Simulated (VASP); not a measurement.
# CsTlO in VASP: further runs

CsTlO is run at these levels: PBE; tasks: single point.

All numbers are computed with VASP 6.6.1; they aren't measurements. Logs are shortened: lines on timing, memory, paths and dates and some standing lists are left out, and cuts for length are marked.

## (1) The cell of the first run

The cell holds an amorphous packing of atoms, 24 atoms: a = 9.128 Å, b = 8.902 Å, c = 9.276 Å, α = 90.24°, β = 87.87°, γ = 92.85°.

## (2) Single point, PBE

INCAR reads:

```
SYSTEM = CsTlO
ALGO = Normal ; EDIFF = 1E-6
ENCUT = 520 ; GGA = PE
ISIF = 2 ; ISMEAR = -1
ISYM = 0 ; LASPH = .TRUE.
LCHARG = .FALSE. ; LREAL = Auto
LWAVE = .FALSE. ; NBANDS = 130
NELM = 80 ; PREC = Accurate
SIGMA = 0.3102
```

KPOINTS reads:

```
Automatic mesh
0
Gamma
  1 1 1
  0.25 0.25 0.25
```

POSCAR reads:

```
CsTlO
1.0
    9.1238910000     -0.2240280000      0.1711950000
   -0.2240280000      8.8994780000     -0.0165900000
    0.1711950000     -0.0165900000      9.2747940000
Cs Tl O
8 8 8
Direct
    0.4320652201      0.2860850399      0.9573123398
   -0.0251168088      0.3192520920      0.4591222473
    0.4881572833      0.3868293814      0.4857546608
    0.2145054071      0.5170771245      0.7605350649
    1.1025504724      0.9038682022      0.4421943005
    0.3200769427      0.0647972582      0.1944289452
    0.6239049037      0.0867307384      0.6875304684
    0.7221817053      0.0595822794      0.2231019441
    0.7144840981      0.6832889796      0.3421819028
    0.5003839302      0.7728794531      0.8814755178
    0.8349185665      0.6061527728      0.6885551518
    0.9994921563      0.8808411892      1.0275802455
    0.4381522997      0.6546809688      0.1960515430
    0.1278681197      0.5407982834      0.2361293912
    0.8035724392      0.4764620914      0.1572738890
   -0.0885445134      0.2355297552      0.9572227498
    0.1368235161      0.3140978172      1.0811522478
    0.6050630920     -0.0485268166      0.9552494820
    0.8158148806      0.1039420722      0.4885358069
    0.8388252567      0.5698601395     -0.0538017028
    0.4517984650      0.6588674473      0.4493577941
   -0.0376279492     -0.1733652943      0.7247795031
    0.3222837555      0.2924173871      0.3072042179
    0.2353935672      0.7484178763      0.0737598108
```

Potentials or basis: VASP PAW PBE potentials, release 64 (Cs_sv, Tl_d, O).

Started as:

```console
$ cat potpaw_PBE.64/Cs_sv/POTCAR potpaw_PBE.64/Tl_d/POTCAR potpaw_PBE.64/O/POTCAR > POTCAR
$ mpirun -np 1 vasp_std > vasp.out
```

OUTCAR:

```text
SYSTEM = CsTlO
   EDIFF = 1E-6
   ENCUT = 520
   GGA = PE
   ISIF = 2
   ISMEAR = -1
   ISYM = 0
   LASPH = .TRUE.
   LREAL = Auto
   NELM = 80
   PREC = Accurate

 ion  position               nearest neighbor table
   1  0.432  0.286  0.957-   6 3.07
   2  0.975  0.319  0.459-  19 2.36  14 3.11  11 3.57  15 3.58
   3  0.488  0.387  0.486-  23 2.41  21 2.49   9 3.51  13 3.66
   4  0.215  0.517  0.761-  10 3.59
   5  0.103  0.904  0.442-
   6  0.320  0.065  0.194-  23 2.28   1 3.07
   7  0.624  0.087  0.688-  19 2.50  10 3.45
   8  0.722  0.060  0.223-  16 3.31  12 3.50   9 3.53
   9  0.714  0.683  0.342-  21 2.56  15 2.65  13 2.91   3 3.51  11 3.52   8 3.53  14 4.12
  10  0.500  0.773  0.881-  18 1.95  24 2.95  13 3.13   7 3.45   4 3.59  11 3.84
  11  0.835  0.606  0.689-  22 2.26  20 2.41   9 3.52   2 3.57  10 3.84
  12  0.999  0.881  0.028-  24 2.56  22 2.88  16 3.37   8 3.50  14 3.85  15 4.10
  13  0.438  0.655  0.196-  21 2.36  24 2.39   9 2.91  14 2.97  10 3.13   3 3.66  15 3.77
  14  0.128  0.541  0.236-  17 2.48  24 2.53  13 2.97  23 2.99  15 3.10   2 3.11  12 3.85   9 4.12

  15  0.804  0.476  0.157-  20 2.14   9 2.65  16 3.01  14 3.10   2 3.58  13 3.77  12 4.10
  16  0.911  0.236  0.957-  17 2.46  15 3.01   8 3.31  12 3.37
  17  0.137  0.314  0.081-  16 2.46  14 2.48
  18  0.605  0.951  0.955-  10 1.95
  19  0.816  0.104  0.489-   2 2.36   7 2.50
  20  0.839  0.570  0.946-  15 2.14  11 2.41
  21  0.452  0.659  0.449-  13 2.36   3 2.49   9 2.56
  22  0.962  0.827  0.725-  11 2.26  12 2.88
  23  0.322  0.292  0.307-   6 2.28   3 2.41  14 2.99
  24  0.235  0.748  0.074-  13 2.39  14 2.53  12 2.56  10 2.95

IMPORTANT INFORMATION: All symmetrisations will be switched off!
NOSYMM: (Re-)initialisation of all symmetry stuff for point group C_1.

----------------------------------------------------------------------------------------

                                     Primitive cell

  volume of cell :     752.3659

  direct lattice vectors                    reciprocal lattice vectors
     9.123891000 -0.224028000  0.171195000     0.109707983  0.002757931 -0.002020067
    -0.224028000  8.899478000 -0.016590000     0.002757931  0.112435847  0.000150210
     0.171195000 -0.016590000  9.274794000    -0.002020067  0.000150210  0.107856662

  length of vectors
     9.128246450  8.902312758  9.276388667     0.109761234  0.112469767  0.107875682

  position of ions in fractional coordinates (direct lattice)
     0.432065220  0.286085040  0.957312340
     0.974883191  0.319252092  0.459122247
     0.488157283  0.386829381  0.485754661
[... 102 lines left out ...]
   ISIF   =      2    stress and relaxation
   ISYM   =      0    0-nonsym 1-usesym 2-fastsym
   POTIM  = 0.5000    time-step for ionic-motion
   TEBEG  =    0.0;   TEEND  =   0.0 temperature during run
   PSTRESS=    0.0 pullay stress
   NELECT =     224.0000    total number of electrons
   NUPDOWN=      -1.0000    fix difference up-down
   EMIN   =  10.00;   EMAX   =-10.00  energy-range for DOS
   EFERMI =   0.00;   METHOD = LEGACY
   ISMEAR =    -1;   SIGMA  =   0.31  broadening in eV -4-tet -1-fermi 0-gaus
   EFERMI_NEDOS =   21; number of points for ismear=-14 and -15
   IALGO  =     38    algorithm
   IMIX   =      4    mixing-type and parameters
     AMIX     =   0.40;   BMIX     =  1.00
     AMIX_MAG =   1.60;   BMIX_MAG =  1.00
  volume/ion in A,a.u.               =      31.35       211.55
  Fermi-wavevector in a.u.,A,eV,Ry     =   1.093153  2.065760 16.258751  1.194984
  Thomas-Fermi vector in A             =   2.229433
   LORBIT       =      0    0 simple, 1 ext, 2 COOP (PROOUT), +10 PAW based schemes
   GGA     = PE    functional components
   LHFCALC =     F    Hartree Fock is set to
   AEXX    =    0.0000 exact exchange contribution
   IVDW    =     0    specifies the selected vdW correction
   LEPSILON=     F    determine dielectric tensor
   LRPA    =     F    only Hartree local field effects (RPA)
 non-spin polarized calculation
  energy-cutoff  :      520.00
  volume of cell :      752.37
 maximum number of plane-waves:     20251
 NGX is ok and might be reduce to    70
   NGX = 33   NGY = 33   NGZ = 35

 number of electron     224.0000008 magnetization

 Free energy of the ion-electron system (eV)
  ---------------------------------------------------
  ext. energy  EPLUGINS =         0.00000000
  ---------------------------------------------------
  free energy    TOTEN  =       -74.24881206 eV

  energy without entropy =      -71.87368140  energy(sigma->0) =      -73.06124673

 E-fermi :   2.8595     XC(G=0):  -8.3214

 val. band max:        2.2809643342   @ k =   0.2500   0.2500   0.2500
 cond. band min:       3.1424974593   @ k =   0.2500   0.2500   0.2500
 fundamental gap:      0.8615331251
 Fermi energy:         2.8595254372

 k-point     1 :       0.2500    0.2500    0.2500
  band No.  band energies     occupation
      1     -20.3560      2.00000
      2     -20.0452      2.00000
      3     -19.6197      2.00000
      4     -19.1965      2.00000
      5     -19.0353      2.00000
      6     -18.9919      2.00000
[... 116 lines left out ...]
    123       5.2524      0.00089
    124       5.3268      0.00070
 [bands above 124 left out]

------------------------ aborting loop because EDIFF is reached ----------------------------------------

  FORCE on cell =-STRESS in cart. coord.  units (eV):
  Direction    XX          YY          ZZ          XY          YZ          ZX
  --------------------------------------------------------------------------------------
  -------------------------------------------------------------------------------------
  Total       11.2362815     23.6848863     16.4342083      7.1037098     -2.3146938     -0.8621387
  in kB       23.9278714     50.4374079     34.9969536     15.1274828     -4.9291837     -1.8359404
  external PRESSURE =      36.4540776 kB  Pullay stress =       0.0000000 kB

 VOLUME and BASIS-vectors are now :
 -----------------------------------------------------------------------------
  energy-cutoff  :      520.00
  volume of cell :      752.37
      direct lattice vectors                 reciprocal lattice vectors
     9.123891000 -0.224028000  0.171195000     0.109707983  0.002757931 -0.002020067
    -0.224028000  8.899478000 -0.016590000     0.002757931  0.112435847  0.000150210
     0.171195000 -0.016590000  9.274794000    -0.002020067  0.000150210  0.107856662

 POSITION                                       TOTAL-FORCE (eV/Angst)
 -----------------------------------------------------------------------------------
      4.04191      2.43333      8.94810         0.406132      1.122492     -0.237935
      8.90181      2.61516      4.41986         0.649184     -0.150059      0.748315
      4.45039      3.32516      4.58243         0.698100     -0.594343      1.018702
      1.97148      4.54104      7.08195        -0.644314      0.861650      0.268878
      0.80887      8.01364      4.10382        -0.876266     -0.411033      1.349119
      2.93912      0.50173      1.85701        -0.183009     -2.227523     -0.479192
[... 16 lines left out ...]
      2.92756      2.52507      2.89958        -0.413682      1.515173      0.427144
      1.99267      6.60657      0.71199        -0.294834     -0.036375      0.134549
 -----------------------------------------------------------------------------------
    total drift:                                0.005095     -0.003134     -0.001720

  FREE ENERGIE OF THE ION-ELECTRON SYSTEM (eV)
  ---------------------------------------------------
  free  energy   TOTEN  =       -74.2488120601 eV

  energy  without entropy=      -71.8736814045  energy(sigma->0) =      -73.06124673
```

OSZICAR:

```text
N       E                     dE             d eps       ncg     rms          rms(c)
DAV:   1     0.163506104648E+04    0.16351E+04   -0.10722E+05   260   0.153E+03
DAV:   2     0.653485190140E+02   -0.15697E+04   -0.15178E+04   310   0.327E+02
DAV:   3    -0.104151074846E+03   -0.16950E+03   -0.16770E+03   296   0.947E+01
[... 16 lines left out ...]
DAV:  20    -0.742488191679E+02   -0.65673E-04   -0.33604E-04   304   0.363E-02    0.392E-02
DAV:  21    -0.742488077132E+02    0.11455E-04   -0.13266E-04   272   0.264E-02    0.128E-02
DAV:  22    -0.742488105517E+02   -0.28384E-05   -0.28297E-05   280   0.112E-02    0.553E-03
DAV:  23    -0.742488118975E+02   -0.13459E-05   -0.37118E-06   184   0.483E-03    0.558E-03
DAV:  24    -0.742488120601E+02   -0.16254E-06   -0.28152E-06   192   0.346E-03
   1 F= -.74248812E+02 E0= -.73061247E+02  d E =-.237513E+01
```

stdout:

```text
POSCAR found type information on POSCAR CsTlO
 POSCAR found :  3 types and      24 ions
 scaLAPACK will be used
 LDA part: xc-table for (Slater+PW92), standard interpolation
 POSCAR, INCAR and KPOINTS ok, starting setup
 FFT: planning ... GRIDC
 FFT: planning ... GRID_SOFT
 FFT: planning ... GRID
 WAVECAR not read
 entering main loop
```

Run time: 3.2 min. Hardware: 1 thread of Intel Xeon Platinum 8488C (Sapphire Rapids), shared host; peak memory 0.7 GiB.

Results:

```
Free energy            : -74.2488 eV
Pressure               : 3.6 GPa
Largest force          : 3.493 eV/Å
Band gap on the k mesh : 0.86 eV
```

Forces in eV/Å, atoms in the order of the input:
```
Cs   0.406  1.122 -0.238
Cs   0.649 -0.150  0.748
Cs   0.698 -0.594  1.019
Cs  -0.644  0.862  0.269
Cs  -0.876 -0.411  1.349
Cs  -0.183 -2.228 -0.479
Cs   0.276 -0.442 -0.200
Cs  -0.545 -0.158  0.165
Tl  -0.413  1.805  2.314
Tl  -1.240 -2.929 -1.011
Tl   0.047  1.077  0.908
Tl   0.169 -1.237 -1.351
Tl  -0.185 -0.024 -0.216
Tl   0.497 -0.293 -1.289
Tl   0.076 -1.222 -1.467
Tl   1.298  0.536 -0.396
O   -0.862  0.076 -0.918
O    0.988  2.966  1.558
O   -0.047 -0.743 -0.443
O    0.138 -0.021 -0.438
O    0.163  1.174 -0.679
O    0.299 -0.644  0.233
O   -0.414  1.515  0.427
O   -0.295 -0.036  0.135
```

Caveat: the k points lie up to 0.71 Å⁻¹ apart; spin-orbit coupling is left out, which moves the levels of the heavy elements.

[end of part 1 of 2]
